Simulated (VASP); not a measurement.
VASP runs on CdI2 (space group P-3m1) share one base input (PBE GGA, plane waves, VASP's PBE PAW potentials (set 64)) and change the settings named in each case.

**INCAR**
```
# general
SYSTEM =CdI2
PREC   =Accurate
ENCUT  =300
LREAL  =Auto   # projection in real space or not
LASPH  =.True.

# electronic loop
EDIFF  =1E-6   # SCF stop (eV)
NELM   =100   # most electronic steps
ALGO   =Normal   # blocked Davidson
LMAXMIX=4   # l cut-off of mixed one-centre charges

# smearing
ISMEAR =0   # Gaussian
SIGMA  =0.01   # width (eV)

# functional
GGA    =PE   # PBE

# ions
ISIF   =2

# output
LWAVE  =.False.
LCHARG =.False.
```

File KPOINTS:
```
Automatic mesh
0
Gamma
6 6 1
0 0 0
```

POSCAR:
```
CdI2
1
    4.1948930000     0.0000000000     0.0000000000
   -2.0974470000     3.6328840000     0.0000000000
    0.0000000000     0.0000000000    42.4160620000
Cd I
6 12
Direct
  0.3333330000   0.6666670000   0.2500000000
  0.6666670000   0.3333330000   0.7500000000
  0.0000000000   0.0000000000   0.4167000000
  0.0000000000   0.0000000000   0.5833000000
  0.0000000000   0.0000000000   0.0834000000
  0.0000000000   0.0000000000   0.9166000000
  0.6666670000   0.3333330000   0.3771000000
  0.3333330000   0.6666670000   0.6229000000
  0.3333330000   0.6666670000   0.1231000000
  0.6666670000   0.3333330000   0.8769000000
  0.3333330000   0.6666670000   0.9564000000
  0.6666670000   0.3333330000   0.0436000000
  0.6666670000   0.3333330000   0.5437000000
  0.3333330000   0.6666670000   0.4563000000
  0.3333330000   0.6666670000   0.7897000000
  0.6666670000   0.3333330000   0.2103000000
  0.0000000000   0.0000000000   0.7104000000
  0.0000000000   0.0000000000   0.2896000000
```

POTCAR, in this order: Cd I (PBE.64 set). Program: vasp_std.

```csv
change,E (eV/atom),P (GPa),gap on the mesh (eV)
base run,-1.8144,3.21,2.37
NBANDS = 78,-1.8144,3.22,-
KPOINTS 4×4×1 Γ-centred mesh,-1.8052,3.36,2.37
EDIFF = 1E-12 (not converged),-1.8144,3.22,2.37
"GGA_COMPAT = .FALSE., LNONCOLLINEAR = .TRUE., LSORBIT = .TRUE., MAGMOM = 0.0 0.0 0.0 0.0 0.0 0.0 0.0 0.0 0.0 0.0 0.0 0.0 0.0 0.0 0.0 0.0 0.0 0.0 0.0 0.0 0.0 0.0 0.0 0.0 0.0 0.0 0.0 0.0 0.0 0.0 0.0 0.0 0.0 0.0 0.0 0.0 0.0 0.0 0.0 0.0 0.0 0.0 0.0 0.0 0.0 0.0 0.0 0.0 0.0 0.0 0.0 0.0 0.0 0.0, program vasp_ncl",…,…,…
```

Task: Complete the blanks.

Result: 
- GGA_COMPAT = .FALSE., LNONCOLLINEAR = .TRUE., LSORBIT = .TRUE., MAGMOM = 0.0 0.0 0.0 0.0 0.0 0.0 0.0 0.0 0.0 0.0 0.0 0.0 0.0 0.0 0.0 0.0 0.0 0.0 0.0 0.0 0.0 0.0 0.0 0.0 0.0 0.0 0.0 0.0 0.0 0.0 0.0 0.0 0.0 0.0 0.0 0.0 0.0 0.0 0.0 0.0 0.0 0.0 0.0 0.0 0.0 0.0 0.0 0.0 0.0 0.0 0.0 0.0 0.0 0.0, program vasp_ncl, E (eV/atom): -1.9140
- GGA_COMPAT = .FALSE., LNONCOLLINEAR = .TRUE., LSORBIT = .TRUE., MAGMOM = 0.0 0.0 0.0 0.0 0.0 0.0 0.0 0.0 0.0 0.0 0.0 0.0 0.0 0.0 0.0 0.0 0.0 0.0 0.0 0.0 0.0 0.0 0.0 0.0 0.0 0.0 0.0 0.0 0.0 0.0 0.0 0.0 0.0 0.0 0.0 0.0 0.0 0.0 0.0 0.0 0.0 0.0 0.0 0.0 0.0 0.0 0.0 0.0 0.0 0.0 0.0 0.0 0.0 0.0, program vasp_ncl, P (GPa): 3.30
- GGA_COMPAT = .FALSE., LNONCOLLINEAR = .TRUE., LSORBIT = .TRUE., MAGMOM = 0.0 0.0 0.0 0.0 0.0 0.0 0.0 0.0 0.0 0.0 0.0 0.0 0.0 0.0 0.0 0.0 0.0 0.0 0.0 0.0 0.0 0.0 0.0 0.0 0.0 0.0 0.0 0.0 0.0 0.0 0.0 0.0 0.0 0.0 0.0 0.0 0.0 0.0 0.0 0.0 0.0 0.0 0.0 0.0 0.0 0.0 0.0 0.0 0.0 0.0 0.0 0.0 0.0 0.0, program vasp_ncl, gap on the mesh (eV): 2.05

Energies of different potentials or functionals have different zeros.

The structure comes from a computed database's CdI2 entry; how it stands against other phases isn't given here. The cell was not relaxed at this level.
